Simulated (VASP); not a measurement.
All values below come from PBEsol GGA, VASP's PBE PAW potentials (set 64) (plane waves; VASP).

The input files of a VASP run:

POSCAR:
```
Sn2GeTe3
21.5026530
  0.2019986589   0.0000000000   0.0000000000
 -0.1009993294   0.1749359602   0.0000000000
  0.0000000000   0.0000000000   0.4999999888
Sn Ge Te
2 1 3
Cart
 -0.0000001010   0.1166240318   0.4127419507
  0.1009994304   0.0583119284   0.0872580382
 -0.1009993294   0.1749359602   0.2499999944
 -0.0000001010   0.1166240318   0.1746770635
  0.1009994304   0.0583119284   0.3253229254
 -0.1009993294   0.1749359602   0.4999999888
```

### KPOINTS
```
k-points along high-symmetry lines
10
Line-mode
Reciprocal
  0.000000   0.000000   0.000000 ! GAMMA
  0.500000   0.000000   0.000000 ! M

  0.500000   0.000000   0.000000 ! M
  0.333333   0.333333   0.000000 ! K

  0.333333   0.333333   0.000000 ! K
  0.000000   0.000000   0.000000 ! GAMMA

  0.000000   0.000000   0.000000 ! GAMMA
  0.000000   0.000000   0.500000 ! A

  0.000000   0.000000   0.500000 ! A
  0.500000   0.000000   0.500000 ! L

  0.500000   0.000000   0.500000 ! L
  0.333333   0.333333   0.500000 ! H

  0.333333   0.333333   0.500000 ! H
  0.000000   0.000000   0.500000 ! A

  0.500000   0.000000   0.500000 ! L
  0.500000   0.000000   0.000000 ! M

  0.333333   0.333333   0.500000 ! H
  0.333333   0.333333   0.000000 ! K
```

**INCAR**
```
ALGO=Normal
EDIFF=1E-7
ENCUT=400
GGA=PS
ICHARG=11
ISMEAR=0
LASPH=T
LCHARG=F
LMAXMIX=4
LORBIT=11
LREAL=F
LWAVE=F
NELM=100
PREC=Accurate
SIGMA=0.05
SYSTEM=Sn2GeTe3
```

POTCAR, in this order: Sn_d Ge_d Te (PBE.64 set). Program: vasp_std. Read from the step before: CHGCAR.

Output

File OUTCAR:
```
 ion  position               nearest neighbor table
   1  0.333  0.667  0.825-   6 3.13   6 3.13   6 3.13   5 3.13   5 3.13   5 3.13
   2  0.667  0.333  0.175-   6 3.13   6 3.13   6 3.13   4 3.13   4 3.13   4 3.13
   3  0.000  0.000  0.500-   4 2.99   5 2.99   4 2.99   5 2.99   5 2.99   4 2.99
   4  0.333  0.667  0.349-   3 2.99   3 2.99   3 2.99   2 3.13   2 3.13   2 3.13
   5  0.667  0.333  0.651-   3 2.99   3 2.99   3 2.99   1 3.13   1 3.13   1 3.13
   6  0.000  0.000  0.000-   1 3.13   2 3.13   1 3.13   2 3.13   2 3.13   1 3.13
  LATTYP: Found a hexagonal cell.
 ALAT       =     4.3435070684
 C/A-ratio  =     2.4752639033
 Subroutine PRICEL returns:
 Original cell was already a primitive cell.
 Subroutine GETGRP returns: Found 12 space group operations
The static configuration has the point symmetry D_3d.
The dynamic configuration has the point symmetry D_3d.
 Subroutine INISYM returns: Found 12 space group operations
   k-points           NKPTS =     90   k-points in BZ     NKDIM =     90   number of bands    NBANDS=     36
   number of dos      NEDOS =    301   number of ions     NIONS =      6
   total plane-waves  NPLWV =  54880
   dimension x,y,z NGX =    28 NGY =   28 NGZ =   70
   dimension x,y,z NGXF=    56 NGYF=   56 NGZF=  140
   ions per type =               2   1   3
   PREC   = accura    normal or accurate (medium, high low for compatibility)
   ISTART =      0    job   : 0-new  1-cont  2-samecut
   ICHARG =     11    charge: 1-file 2-atom 10-const
   ISPIN  =      1    spin polarized calculation?
   LNONCOLLINEAR =      F non collinear calculations
   LSORBIT =      F    spin-orbit coupling
   INIWAV =      1    electr: 0-lowe 1-rand  2-diag
   ENCUT  =  400.0 eV  29.40 Ry    5.42 a.u.   7.08  7.08 17.53*2*pi/ulx,y,z
   NELM   =    100;   NELMIN=  2; NELMDL= -5     # of ELM steps
   EDIFF  = 0.1E-06   stopping-criterion for ELM
   LREAL  =      F    real-space projection
   NLSPLINE    = F    spline interpolate recip. space projectors
   LMAXMIX     =    4 max onsite mixed and CHGCAR
   VOSKOWN=      0    Vosko Wilk Nusair interpolation
   EDIFFG = 0.1E-05   stopping-criterion for IOM
   NSW    =      0    number of steps for IOM
   NBLOCK =      1;   KBLOCK =      1    inner block; outer block
   IBRION =     -1    ionic relax: 0-MD 1-quasi-New 2-CG
   NFREE  =      0    steps in history (QN), initial steepest desc. (CG)
   ISIF   =      2    stress and relaxation
   ISYM   =      2    0-nonsym 1-usesym 2-fastsym
   TEIN   =    0.0    initial temperature
   TEBEG  =    0.0;   TEEND  =   0.0 temperature during run
   SMASS  =  -3.00    Nose mass-parameter (am)
   PSTRESS=    0.0 pullay stress
   NELECT =      60.0000    total number of electrons
   EFERMI =   0.00;   METHOD = LEGACY
   ISMEAR =     0;   SIGMA  =   0.05  broadening in eV -4-tet -1-fermi 0-gaus
   IALGO  =     38    algorithm
   LDIAG  =      T    sub-space diagonalisation (order eigenvalues)
   IMIX   =      4    mixing-type and parameters
     AMIX     =   0.40;   BMIX     =  1.00
     AMIX_MAG =   1.60;   BMIX_MAG =  1.00
     AMIN     =   0.10
   GGA     = PS    functional components
   VOSKOWN =     0    Vosko Wilk Nusair interpolation
   LHFCALC =     F    Hartree Fock is set to
   LHFONE  =     F    Hartree Fock one center treatment
   AEXX    =    0.0000 exact exchange contribution
   IVDW    =     0    specifies the selected vdW correction
   LEPSILON=     F    determine dielectric tensor
   LRPA    =     F    only Hartree local field effects (RPA)
  energy-cutoff  :      400.00
  volume of cell :      175.66
      direct lattice vectors                 reciprocal lattice vectors
     4.343507068  0.000000000  0.000000000     0.230228703  0.132922611  0.000000000
    -2.171753534  3.761587250  0.000000000     0.000000000  0.265845223  0.000000000
     0.000000000  0.000000000 10.751326260     0.000000000  0.000000000  0.093011781
 k-point     1 :   0.0000 0.0000 0.0000  plane waves:    3185
 k-point     2 :   0.0556 0.0000 0.0000  plane waves:    3187
 k-point     3 :   0.1111 0.0000 0.0000  plane waves:    3161
 k-point     4 :   0.1667 0.0000 0.0000  plane waves:    3170
 k-point     5 :   0.2222 0.0000 0.0000  plane waves:    3176
...
```

File OSZICAR:
```
       N       E                     dE             d eps       ncg     rms          rms(c)
DAV:   1     0.511414670459E+03    0.51141E+03   -0.24392E+04  7440   0.211E+03
DAV:   2     0.637560474866E+02   -0.44766E+03   -0.43750E+03  6608   0.594E+02
DAV:   3    -0.183969646388E+02   -0.82153E+02   -0.80199E+02  7680   0.185E+02
DAV:   4    -0.234365186323E+02   -0.50396E+01   -0.49728E+01  7440   0.502E+01
DAV:   5    -0.236079329452E+02   -0.17141E+00   -0.17110E+00  9092   0.936E+00
DAV:   6    -0.236120484248E+02   -0.41155E-02   -0.41136E-02  8628   0.117E+00
DAV:   7    -0.236121269221E+02   -0.78497E-04   -0.78488E-04  9772   0.170E-01
DAV:   8    -0.236121286522E+02   -0.17301E-05   -0.17312E-05  8684   0.222E-02
DAV:   9    -0.236121286961E+02   -0.43923E-07   -0.43421E-07  7320   0.393E-03
   1 F= -.23612129E+02 E0= -.23610931E+02  d E =-.239562E-02
```

**OUTCAR**
```
 val. band max:        6.8227494144   @ k =   0.0000   0.0000   0.4444

 cond. band min:       6.8620241511   @ k =   0.5000   0.0000   0.4444



 k-point     1 :       0.0000    0.0000    0.0000
  band No.  band energies     occupation
      1     -18.2446      2.00000
      2     -18.2446      2.00000
      3     -18.2377      2.00000
      4     -18.2377      2.00000
      5     -18.2372      2.00000
      6     -14.9519      2.00000
      7     -14.9519      2.00000
      8     -14.9491      2.00000
      9     -14.9491      2.00000
     10     -14.9374      2.00000
     11     -14.9373      2.00000
     12     -14.9373      2.00000
     13     -14.9362      2.00000
     14     -14.9342      2.00000
     15     -14.9342      2.00000
     16      -6.3274      2.00000
     17      -5.4325      2.00000
     18      -5.2121      2.00000
     19      -1.1342      2.00000
     20      -0.8240      2.00000
     21       2.0133      2.00000
     22       4.6582      2.00000
     23       4.6860      2.00000
     24       4.6860      2.00000
     25       4.9328      2.00000
     26       4.9328      2.00000
     27       5.0164      2.00000
     28       5.0165      2.00000
     29       5.9343      2.00000
     30       6.4947      2.00000
     31       7.5555      0.00000
     32       7.5555      0.00000
     33       7.8818      0.00000
     34       7.9261      0.00000
     35       7.9703      0.00000
     36       7.9703      0.00000

 k-point     2 :       0.0556    0.0000    0.0000
  band No.  band energies     occupation
      1     -18.2447      2.00000
      2     -18.2446      2.00000
      3     -18.2377      2.00000
      4     -18.2376      2.00000
      5     -18.2371      2.00000
      6     -14.9522      2.00000
      7     -14.9516      2.00000
      8     -14.9493      2.00000
      9     -14.9489      2.00000
     10     -14.9375      2.00000
     11     -14.9373      2.00000
     12     -14.9372      2.00000
     13     -14.9359      2.00000
...
```

The bands along this path are those of a metal, with no gap, so the difference between the "val. band max" and "cond. band min" printed above isn't a band gap. The density is held fixed in this step, so its total energy and stress have no physical meaning. Unless said otherwise, spin-orbit coupling is left out, though it shifts the bands of the heavy elements here.

The structure comes from a computed database's Sn2GeTe3 entry (P-3m1); how it stands against other phases isn't given here. It was relaxed first, which changed the volume by -6 %.
